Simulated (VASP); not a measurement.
Output of a VASP run:

File OSZICAR:
```
       N       E                     dE             d eps       ncg     rms          rms(c)
DAV:   1     0.872670328554E+02    0.87267E+02   -0.67182E+03   603   0.539E+02
DAV:   2    -0.764042387779E+00   -0.88031E+02   -0.86488E+02   737   0.154E+02
DAV:   3    -0.427033739638E+01   -0.35063E+01   -0.35021E+01   653   0.330E+01
DAV:   4    -0.430919591183E+01   -0.38859E-01   -0.38854E-01   809   0.366E+00
DAV:   5    -0.430987428964E+01   -0.67838E-03   -0.67837E-03   660   0.363E-01    0.163E+01
DAV:   6    -0.305943787517E+01    0.12504E+01   -0.37344E+00   588   0.195E+01    0.588E+00
DAV:   7    -0.304025881630E+01    0.19179E-01   -0.68742E-01   653   0.605E+00    0.229E+00
DAV:   8    -0.305391461213E+01   -0.13656E-01   -0.22544E-02   606   0.937E-01    0.723E-01
DAV:   9    -0.305591075246E+01   -0.19961E-02   -0.14766E-03   670   0.227E-01    0.136E-01
DAV:  10    -0.305597491263E+01   -0.64160E-04   -0.18723E-04   714   0.919E-02    0.413E-02
DAV:  11    -0.305598074556E+01   -0.58329E-05   -0.36615E-05   636   0.345E-02    0.138E-02
DAV:  12    -0.305598260634E+01   -0.18608E-05   -0.46676E-06   673   0.133E-02    0.512E-03
DAV:  13    -0.305598273602E+01   -0.12968E-06   -0.38548E-07   354   0.349E-03
   1 F= -.30559827E+01 E0= -.30559827E+01  d E =-.834658E-15
```

### OUTCAR
```
------------------------ aborting loop because EDIFF is reached ----------------------------------------
  FORCE on cell =-STRESS in cart. coord.  units (eV):
  Direction    XX          YY          ZZ          XY          YZ          ZX
  --------------------------------------------------------------------------------------
  Total      -36.0685757    -36.0685814    -36.4313851     -0.0000000      0.0000000      0.0000000
  in kB     -541.0695344   -541.0696192   -546.5120863     -0.0000000      0.0000000      0.0000000
  external PRESSURE =    -542.8837467 kB  Pullay stress =       0.0000000 kB
  volume of cell :      106.80
      direct lattice vectors                 reciprocal lattice vectors
     2.120000000 -3.671948000  0.000000000     0.235849057 -0.136167506  0.000000000
     2.120000000  3.671948000  0.000000000     0.235849057  0.136167506  0.000000000
     0.000000000  0.000000000  6.860000000     0.000000000  0.000000000  0.145772595
  FREE ENERGIE OF THE ION-ELECTRON SYSTEM (eV)
  ---------------------------------------------------
  free  energy   TOTEN  =        -3.0559827360 eV

  energy  without entropy=       -3.0559827360  energy(sigma->0) =       -3.05598274
```
(Selected blocks of OUTCAR.)

### POSCAR
```
CdI2
1
    2.1200000000    -3.6719480000     0.0000000000
    2.1200000000     3.6719480000     0.0000000000
    0.0000000000     0.0000000000     6.8600000000
Cd I
1 2
Direct
  0.0000000000   0.0000000000   0.0000000000
  0.3333330000   0.6666670000   0.2490000000
  0.6666670000   0.3333330000   0.7510000000
```

Question: Write an INCAR and KPOINTS that could have produced this output.

Answer: One answer among several that fit: the input of the run itself, PBE GGA, plane waves, VASP's PBE PAW potentials (set 64).

File KPOINTS:
```
Regular mesh
0
gamma
6 6 3
0 0 0
```

INCAR:
```
# general
SYSTEM   =  CdI2
PREC     =  Accurate
ENCUT    =  175
LREAL    =  .False.
LASPH    =  .True.

# electronic loop
EDIFF    =  1E-6
NELM     =  100
ALGO     =  Normal
LMAXMIX  =  4

# smearing
ISMEAR   =  0
SIGMA    =  0.05

# functional
GGA      =  PE

# ions
ISIF     =  2

# output
LWAVE    =  .False.
LCHARG   =  .False.
```

POTCAR, in this order: Cd I (PBE.64 set). Program: vasp_std.

At this cut-off the stress carries a Pulay error, which pulls relaxed volumes low.

The compound is CdI2 in the 1T layered structure. The cell was not relaxed at this level. The run is one of a series of settings (ENCUT = 175 against the base run), some of them coarse on purpose.
